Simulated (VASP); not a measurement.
# CaVO2 (P4/mmm) in VASP: density of states with r2SCAN

Aim: the density of states of CaVO2 with r2SCAN.

Program: VASP 6.6.1. These are calculated values, not measurements. Logs are shortened: lines on timing, memory, paths and dates and some standing lists are left out, and cuts for length are marked.

## 1. The structure

Symmetry: P4/mmm, No. 123, tetragonal system. Conventional cell: a = 3.902 Å, b = 3.902 Å, c = 3.364 Å, α = 90.00°, β = 90.00°, γ = 90.00°. Ca (site symmetry 4/mmm) has 8 O at 2.58 Å as nearest neighbours. V (site symmetry 4/mmm) is surrounded by 4 O at 1.95 Å. O (site symmetry mmm) is surrounded by 2 V at 1.95 Å.

The cell was built by a generator and needn't be a form met in nature.

## 2. Density of states, r2SCAN

INCAR

```
ALGO     = Normal         # electronic algorithm
EDIFF    = 1E-6           # SCF threshold, eV
ENCUT    = 520            # plane-wave cutoff, eV
ISIF     = 2              # what is computed and relaxed
ISMEAR   = -5             # smearing method
LASPH    = True           # aspherical terms in the spheres
LCHARG   = False          # write CHGCAR
LMAXMIX  = 4              # l up to which the mixer works
LMIXTAU  = True         
LORBIT   = 11             # projections on sites
LREAL    = False          # projectors in reciprocal space
LWAVE    = False          # write WAVECAR
METAGGA  = R2SCAN         # meta-GGA
NEDOS    = 2001           # points of the DOS
NELM     = 80             # most SCF steps
PREC     = Accurate       # precision mode
SIGMA    = 0.0606         # smearing width, eV
```

KPOINTS

```
k-points
0
Gamma
  7 7 8
```

POSCAR

```
CaVO2
1.0
    3.9017029000      0.0000000000      0.0000000000
    0.0000000000      3.9017029000      0.0000000000
    0.0000000000      0.0000000000      3.3637380500
Ca V O
1 1 2
Direct
    0.5000000000      0.5000000000      0.5000000000
    0.0000000000      0.0000000000      0.0000000000
    0.5000000000      0.0000000000      0.0000000000
    0.0000000000      0.5000000000      0.0000000000
```

Potentials or basis: VASP PAW PBE potentials, release 64 (Ca_sv, V_sv, O).

On the command line:

```console
> cat potpaw_PBE.64/Ca_sv/POTCAR potpaw_PBE.64/V_sv/POTCAR potpaw_PBE.64/O/POTCAR > POTCAR
> mpirun -np 1 vasp_std > vasp.out
```

OUTCAR:

```text
EDIFF = 1E-6
   ENCUT = 520
   ISIF = 2
   ISMEAR = -5
   LASPH = True
   LORBIT = 11
   LREAL = False
   METAGGA = R2SCAN
   NELM = 80
   PREC = Accurate

 ion  position               nearest neighbor table
   1  0.500  0.500  0.500-
   2  0.000  0.000  0.000-   3 1.95   4 1.95   4 1.95   3 1.95
   3  0.500  0.000  0.000-   2 1.95   2 1.95
   4  0.000  0.500  0.000-   2 1.95   2 1.95

  LATTYP: Found a simple tetragonal cell.
 ALAT       =     3.9017029000
 C/A-ratio  =     0.8621204987

  Lattice vectors:

 A1 = (   3.9017029000,   0.0000000000,   0.0000000000)
 A2 = (   0.0000000000,   3.9017029000,   0.0000000000)
 A3 = (   0.0000000000,   0.0000000000,   3.3637380500)

Analysis of symmetry for initial positions (statically):
=====================================================================
 Subroutine PRICEL returns:
 Original cell was already a primitive cell.

 Routine SETGRP: Setting up the symmetry group for a
 simple tetragonal supercell.

 Subroutine GETGRP returns: Found 16 space group operations
 (whereof 16 operations were pure point group operations)
 out of a pool of 16 trial point group operations.

The static configuration has the point symmetry D_4h.

Analysis of symmetry for dynamics (positions and initial velocities):
=====================================================================
 Subroutine PRICEL returns:
 Original cell was already a primitive cell.

 Routine SETGRP: Setting up the symmetry group for a
 simple tetragonal supercell.

 Subroutine GETGRP returns: Found 16 space group operations
 (whereof 16 operations were pure point group operations)
 out of a pool of 16 trial point group operations.

The dynamic configuration has the point symmetry D_4h.

 Subroutine INISYM returns: Found 16 space group operations
 (whereof 16 operations are pure point group operations),
 and found     1 'primitive' translations

----------------------------------------------------------------------------------------

                                     Primitive cell

  volume of cell :      51.2071

  direct lattice vectors                    reciprocal lattice vectors
     3.901702900  0.000000000  0.000000000     0.256298346  0.000000000  0.000000000
     0.000000000  3.901702900  0.000000000     0.000000000  0.256298346  0.000000000
     0.000000000  0.000000000  3.363738050     0.000000000  0.000000000  0.297288310

  length of vectors
     3.901702900  3.901702900  3.363738050     0.256298346  0.256298346  0.297288310

  position of ions in fractional coordinates (direct lattice)
     0.500000000  0.500000000  0.500000000
     0.000000000  0.000000000  0.000000000
     0.500000000  0.000000000  0.000000000
     0.000000000  0.500000000  0.000000000

  ion indices of the primitive-cell ions
   primitive index   ion index
                 1           1
                 2           2
                 3           3
                 4           4

----------------------------------------------------------------------------------------

 KPOINTS: k-points

Automatic generation of k-mesh.
 Grid dimensions read from file:
 generate k-points for:    7    7    8

 Generating k-lattice:

  Cartesian coordinates                     Fractional coordinates (reciprocal lattice)
     0.036614049  0.000000000  0.000000000     0.142857143  0.000000000  0.000000000
     0.000000000  0.036614049  0.000000000     0.000000000  0.142857143  0.000000000
     0.000000000  0.000000000  0.037161039     0.000000000  0.000000000  0.125000000

  Length of vectors
     0.036614049  0.036614049  0.037161039

  Shift w.r.t. Gamma in fractional coordinates (k-lattice)
     0.000000000  0.000000000  0.000000000

 TETIRR: Found    580 inequivalent tetrahedra from     2352

 Subroutine IBZKPT returns following result:
 ===========================================

 Found     50 irreducible k-points:

 Following reciprocal coordinates:
            Coordinates               Weight
  0.000000  0.000000  0.000000      1.000000
  0.142857  0.000000  0.000000      4.000000
  0.285714  0.000000  0.000000      4.000000
  0.428571  0.000000  0.000000      4.000000
  0.142857  0.142857  0.000000      4.000000
  0.285714  0.142857  0.000000      8.000000
[... 16 lines left out ...]
  0.285714  0.000000  0.250000      8.000000
  0.428571  0.000000  0.250000      8.000000
 [... further k-points ...]
   k-points           NKPTS =     50   k-points in BZ     NKDIM =     50   number of bands    NBANDS=     21
   number of dos      NEDOS =   2001   number of ions     NIONS =      4
   total plane-waves  NPLWV =  25200
   dimension x,y,z NGX =    30 NGY =   30 NGZ =   28
   dimension x,y,z NGXF=    60 NGYF=   60 NGZF=   56
   ions per type =               1   1   2
   NGX,Y,Z   is equivalent  to a cutoff of  12.78, 12.78, 13.84 a.u.
   NGXF,Y,Z  is equivalent  to a cutoff of  25.57, 25.57, 27.68 a.u.
 SYSTEM =  unknown system
   PREC   = accura    normal or accurate (medium, high low for compatibility)
   ISTART =      0    job   : 0-new  1-cont  2-samecut
   ICHARG =      2    charge: 1-file 2-atom 10-const
   ISPIN  =      1    spin polarized calculation?
   LNONCOLLINEAR =      F non collinear calculations
   LSORBIT =      F    spin-orbit coupling
   LASPH  =      T    aspherical Exc in radial PAW
   ENCUT  =  520.0 eV  38.22 Ry    6.18 a.u.   7.25  7.25  6.25*2*pi/ulx,y,z
   NELM   =     80;   NELMIN=  2; NELMDL= -5     # of ELM steps
   EDIFF  = 0.1E-05   stopping-criterion for ELM
   LREAL  =      F    real-space projection
[... 7 lines left out ...]
   TEBEG  =    0.0;   TEEND  =   0.0 temperature during run
   PSTRESS=    0.0 pullay stress
   NELECT =      35.0000    total number of electrons
   NUPDOWN=      -1.0000    fix difference up-down
   EMIN   =  10.00;   EMAX   =-10.00  energy-range for DOS
   EFERMI =   0.00;   METHOD = LEGACY
   ISMEAR =    -5;   SIGMA  =   0.06  broadening in eV -4-tet -1-fermi 0-gaus
   EFERMI_NEDOS =   21; number of points for ismear=-14 and -15
   IALGO  =     38    algorithm
   IMIX   =      4    mixing-type and parameters
     AMIX     =   0.40;   BMIX     =  1.00
     AMIX_MAG =   1.60;   BMIX_MAG =  1.00
  volume/ion in A,a.u.               =      12.80        86.39
  Fermi-wavevector in a.u.,A,eV,Ry     =   1.442073  2.725123 28.294340  2.079575
  Thomas-Fermi vector in A             =   2.560634
   LORBIT       =     11    0 simple, 1 ext, 2 COOP (PROOUT), +10 PAW based schemes
   METAGGA = R2SCAN    functional components
   LHFCALC =     F    Hartree Fock is set to
   AEXX    =    0.0000 exact exchange contribution
   IVDW    =     0    specifies the selected vdW correction
   LEPSILON=     F    determine dielectric tensor
   LRPA    =     F    only Hartree local field effects (RPA)
 non-spin polarized calculation
 Fermi weights with tetrahedron method with Bloechl corrections
  energy-cutoff  :      520.00
  volume of cell :       51.21
 maximum number of plane-waves:      1400
 NGX is ok and might be reduce to    30
   NGX = 15   NGY = 15   NGZ = 13

 number of electron      35.0000015 magnetization

 Free energy of the ion-electron system (eV)
  ---------------------------------------------------
  ext. energy  EPLUGINS =         0.00000000
  ---------------------------------------------------
  free energy    TOTEN  =       -43.38480910 eV

  energy without entropy =      -43.38480910  energy(sigma->0) =      -43.38480910

 E-fermi :   6.6592     XC(G=0): -11.7755

 val. band max:        6.6559599059   @ k =   0.2857   0.0000   0.0000
 cond. band min:       6.5606955671   @ k =   0.1429   0.0000   0.2500
 fundamental gap:     -0.0952643388
 Fermi energy:         6.6592133254

 k-point     1 :       0.0000    0.0000    0.0000
  band No.  band energies     occupation
      1     -61.2273      2.00000
      2     -36.2410      2.00000
      3     -34.1434      2.00000
      4     -34.1434      2.00000
      5     -33.5708      2.00000
      6     -16.3663      2.00000
[... 13 lines left out ...]
     20       6.5821      0.85455
     21       8.0796      0.00000

 k-point     2 :       0.1429    0.0000    0.0000
  band No.  band energies     occupation
      1     -61.2272      2.00000
      2     -36.2403      2.00000
      3     -34.1499      2.00000
      4     -34.1431      2.00000
      5     -33.5705      2.00000
      6     -16.4714      2.00000
[... 13 lines left out ...]
     20       6.8684     -0.04379
     21       8.4251      0.00000

 k-point     3 :       0.2857    0.0000    0.0000
  band No.  band energies     occupation
      1     -61.2269      2.00000
      2     -36.2386      2.00000
      3     -34.1643      2.00000
      4     -34.1424      2.00000
      5     -33.5699      2.00000
      6     -16.6669      2.00000
[... 13 lines left out ...]
     20       7.4777      0.00000
     21       8.8423      0.00000

 k-point     4 :       0.4286    0.0000    0.0000
  band No.  band energies     occupation
      1     -61.2266      2.00000
      2     -36.2373      2.00000
      3     -34.1759      2.00000
      4     -34.1418      2.00000
      5     -33.5693      2.00000
      6     -16.7990      2.00000
[... 13 lines left out ...]
     20       7.9523      0.00000
     21       9.0329      0.00000

 k-point     5 :       0.1429    0.1429    0.0000
  band No.  band energies     occupation
      1     -61.2270      2.00000
      2     -36.2394      2.00000
      3     -34.1504      2.00000
      4     -34.1490      2.00000
      5     -33.5702      2.00000
      6     -16.4810      2.00000
[... 13 lines left out ...]
     20       6.9370     -0.03526
     21       8.8620      0.00000

 k-point     6 :       0.2857    0.1429    0.0000
  band No.  band energies     occupation
      1     -61.2267      2.00000
      2     -36.2372      2.00000
      3     -34.1646      2.00000
      4     -34.1493      2.00000
      5     -33.5696      2.00000
      6     -16.6531      2.00000
[... 13 lines left out ...]
     20       7.4892      0.00000
     21       9.2794      0.00000

 k-point     7 :       0.4286    0.1429    0.0000
  band No.  band energies     occupation
      1     -61.2265      2.00000
      2     -36.2355      2.00000
      3     -34.1764      2.00000
      4     -34.1491      2.00000
      5     -33.5691      2.00000
      6     -16.7801      2.00000
[... 13 lines left out ...]
     20       7.9530      0.00000
     21       9.3461      0.00000
[... 291 lines left out ...]
      1     -61.2254      2.00000
      2     -36.2233      2.00000
      3     -34.1779      2.00000
      4     -34.1775      2.00000
      5     -33.5750      2.00000
      6     -16.6729      2.00000
[... 13 lines left out ...]
     20       7.9173      0.00000
     21      10.8497      0.00000

 k-point    21 :       0.0000    0.0000    0.2500
  band No.  band energies     occupation
      1     -61.2257      2.00000
      2     -36.2239      2.00000
      3     -34.1413      2.00000
      4     -34.1413      2.00000
      5     -33.5942      2.00000
      6     -16.8050      2.00000
[... 13 lines left out ...]
     20       6.2361      2.27853
     21       8.0999      0.00000

 k-point    22 :       0.1429    0.0000    0.2500
  band No.  band energies     occupation
      1     -61.2255      2.00000
      2     -36.2229      2.00000
      3     -34.1481      2.00000
      4     -34.1410      2.00000
      5     -33.5941      2.00000
      6     -16.7794      2.00000
[... 13 lines left out ...]
     20       6.5607      0.91588
     21       8.4546      0.00000

 k-point    23 :       0.2857    0.0000    0.2500
  band No.  band energies     occupation
      1     -61.2252      2.00000
      2     -36.2207      2.00000
      3     -34.1634      2.00000
      4     -34.1403      2.00000
      5     -33.5938      2.00000
      6     -16.7189      2.00000
[... 13 lines left out ...]
     20       7.2135     -0.03951
     21       8.9106      0.00000

 k-point    24 :       0.4286    0.0000    0.2500
  band No.  band energies     occupation
      1     -61.2250      2.00000
      2     -36.2188      2.00000
      3     -34.1756      2.00000
      4     -34.1398      2.00000
      5     -33.5936      2.00000
      6     -16.6543      2.00000
[... 13 lines left out ...]
     20       7.7397      0.00000
     21       9.1210      0.00000

 [... further k-points ...]
[... 5 lines left out ...]
  --------------------------------------------------------------------------------------
  -------------------------------------------------------------------------------------
  Total       -3.7807665     -3.7807665     -2.4490223      0.0000000      0.0000000      0.0000000
  in kB     -118.2932263   -118.2932263    -76.6254020      0.0000000      0.0000000      0.0000000
  external PRESSURE =    -104.4039516 kB  Pullay stress =       0.0000000 kB

 VOLUME and BASIS-vectors are now :
 -----------------------------------------------------------------------------
  energy-cutoff  :      520.00
  volume of cell :       51.21
      direct lattice vectors                 reciprocal lattice vectors
     3.901702900  0.000000000  0.000000000     0.256298346  0.000000000  0.000000000
     0.000000000  3.901702900  0.000000000     0.000000000  0.256298346  0.000000000
     0.000000000  0.000000000  3.363738050     0.000000000  0.000000000  0.297288310

 POSITION                                       TOTAL-FORCE (eV/Angst)
 -----------------------------------------------------------------------------------
      1.95085      1.95085      1.68187         0.000000      0.000000      0.000000
      0.00000      0.00000      0.00000         0.000000      0.000000      0.000000
      1.95085      0.00000      0.00000         0.000000      0.000000      0.000000
      0.00000      1.95085      0.00000         0.000000      0.000000      0.000000
 -----------------------------------------------------------------------------------
    total drift:                                0.000000     -0.000000      0.000000

  FREE ENERGIE OF THE ION-ELECTRON SYSTEM (eV)
  ---------------------------------------------------
  free  energy   TOTEN  =       -43.3848090955 eV

  energy  without entropy=      -43.3848090955  energy(sigma->0) =      -43.38480910

 total charge

# of ion       s       p       d       tot
------------------------------------------
    1        2.019   5.857   0.260   8.137
    2        2.253   6.229   2.976  11.457
    3        1.564   3.485   0.000   5.049
    4        1.564   3.485   0.000   5.049
--------------------------------------------------
tot          7.400  19.056   3.236  29.692
```

Wall time 4.5 min (1 thread of Intel Xeon Platinum 8259CL at 2.50GHz (Skylake/Cascade Lake), shared host); peak memory 0.21 GiB.

Results:

```
Free energy                                           : -43.3848 eV
Pressure                                              : -10.4 GPa
Band gap on the k mesh                                : none (metal or under the smearing width)
Valence electrons inside the program's atomic spheres : Ca 8.14; V 11.46; O 5.05
```

States per cell in windows of 1 eV (zero at the Fermi level; states under -8 eV left out):
```
from (eV)  total  V2_d  O3_p  O4_p  Ca1_d  V2_p  V2_s
     -8.0   1.94  0.30  0.51  0.51   0.01  0.02  0.11
     -7.0   3.94  0.41  1.05  1.05   0.05  0.11  0.03
     -6.0   3.67  0.23  1.06  1.06   0.06  0.06  0.01
     -5.0   2.20  0.06  0.74  0.74   0.03  0.03  0.00
     -4.0   0.26  0.00  0.09  0.09   0.00  0.00  0.00
     -3.0   0.36  0.18  0.00  0.00   0.01  0.00  0.02
     -2.0   0.80  0.41  0.01  0.01   0.02  0.01  0.04
     -1.0   1.85  1.31  0.02  0.02   0.06  0.02  0.01
      0.0   3.57  2.81  0.15  0.15   0.04  0.01  0.02
      1.0   1.64  1.32  0.08  0.08   0.02  0.00  0.01
      2.0   1.29  0.74  0.05  0.05   0.11  0.03  0.02
      3.0   0.49  0.15  0.02  0.02   0.16  0.01  0.00
      4.0   0.02  0.00  0.00  0.00   0.01  0.00  0.00
      5.0   0.00  0.00  0.00  0.00   0.00  0.00  0.00
      6.0   0.00  0.00  0.00  0.00   0.00  0.00  0.00
```

Caveat: the PAW data sets were made with another functional, which shifts forces and pressure a little; an odd number of electrons without spin polarisation forces a metal; a magnetic or distorted state may lie lower; the run has no spin polarisation; semilocal functionals often make such compounds metallic where correlation or magnetic order opens a gap, which also shifts bond lengths; tetrahedron occupations give inexact forces and stress in metals. With open d or f shells a metallic result of r2SCAN can be an artefact of self-interaction; +U or a hybrid may open a gap.
